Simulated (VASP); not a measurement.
A convergence study with VASP on MoS$_{2}$ (atoms displaced from the space group 194 structure): a few settings are varied, all else stays as given below, so the limit is that of these other settings. The cell's lengths are 1 % over those of the tabulated start and one atom is moved, so it is off equilibrium.

```yaml
crystal:
  lattice:
    - [1.59580, -2.76401, 0.00000]
    - [1.59580, 2.76401, 0.00000]
    - [0.00000, 0.00000, 12.42300]
  atoms:
    - { symbol: Mo, position: [0.33333, 0.66667, 0.25000] }
    - { symbol: Mo, position: [0.66667, 0.33333, 0.75000] }
    - { symbol: S, position: [0.33333, 0.66667, 0.87900] }
    - { symbol: S, position: [0.66667, 0.33333, 0.37900] }
    - { symbol: S, position: [0.66667, 0.33333, 0.12100] }
    - { symbol: S, position: [0.35232, 0.68565, 0.62100] }
```

Method: PBE GGA, VASP's PBE PAW potentials (set 64) (plane waves; VASP). The last row used: 900 eV cut-off, 7×7×2 Γ-centred mesh, Gaussian smearing of 0.050 eV, potentials Mo_sv S_h.

Energies of different potentials or hybrids have different zeros.

```csv
setting,E (eV/atom),pressure (GPa),largest force (eV/Å),plane waves
"ENCUT = 300, POTCAR Mo_sv S",-7.2535,-3.73,0.963,1320
"ENCUT = 400, POTCAR Mo_sv S",-7.2557,-3.66,0.969,2018
"ENCUT = 520, POTCAR Mo_sv S",-7.2566,-3.40,0.972,2976
"ENCUT = 700, POTCAR Mo_sv S",-7.2569,-3.37,0.974,4630
"ENCUT = 900, POTCAR Mo_sv S",-7.2568,-3.36,0.974,6752
"ENCUT = 300, POTCAR Mo S",-7.2352,-4.01,0.972,1320
"ENCUT = 400, POTCAR Mo S",-7.2400,-3.54,0.974,2018
"ENCUT = 520, POTCAR Mo S",-7.2404,-3.56,0.975,2976
"ENCUT = 700, POTCAR Mo S",-7.2409,-3.49,0.976,4630
"ENCUT = 900, POTCAR Mo S",-7.2408,-3.50,0.976,6752
"ENCUT = 300, POTCAR Mo_pv S",-7.2503,-4.10,0.993,1320
"ENCUT = 400, POTCAR Mo_pv S",(withheld),(withheld),0.999,2018
"ENCUT = 520, POTCAR Mo_pv S",-7.2528,-3.71,0.999,2976
"ENCUT = 700, POTCAR Mo_pv S",-7.2532,-3.67,1.001,4630
"ENCUT = 900, POTCAR Mo_pv S",-7.2531,-3.67,1.001,6752
"ENCUT = 300, POTCAR Mo_sv S_h",-7.2399,-3.64,0.918,1320
"ENCUT = 400, POTCAR Mo_sv S_h",-7.2476,-3.80,0.949,2018
"ENCUT = 520, POTCAR Mo_sv S_h",-7.2508,-3.35,0.958,2976
"ENCUT = 700, POTCAR Mo_sv S_h",(withheld),(withheld),0.959,4630
"ENCUT = 900, POTCAR Mo_sv S_h",-7.2514,-3.23,0.959,6752
```

**Question.** Complete the blanks.

**Answer.** 
- ENCUT = 400, POTCAR Mo_pv S, E (eV/atom): -7.2526
- ENCUT = 400, POTCAR Mo_pv S, pressure (GPa): -3.72
- ENCUT = 700, POTCAR Mo_sv S_h, E (eV/atom): -7.2516
- ENCUT = 700, POTCAR Mo_sv S_h, pressure (GPa): -3.24

Left out are rungs that failed or repeat a setting and relaxations that didn't move; long series are thinned to 24 rows.

The compound is MoS2 in the 2H layered structure. The cell was not relaxed at this level, it is distorted from the ideal structure.
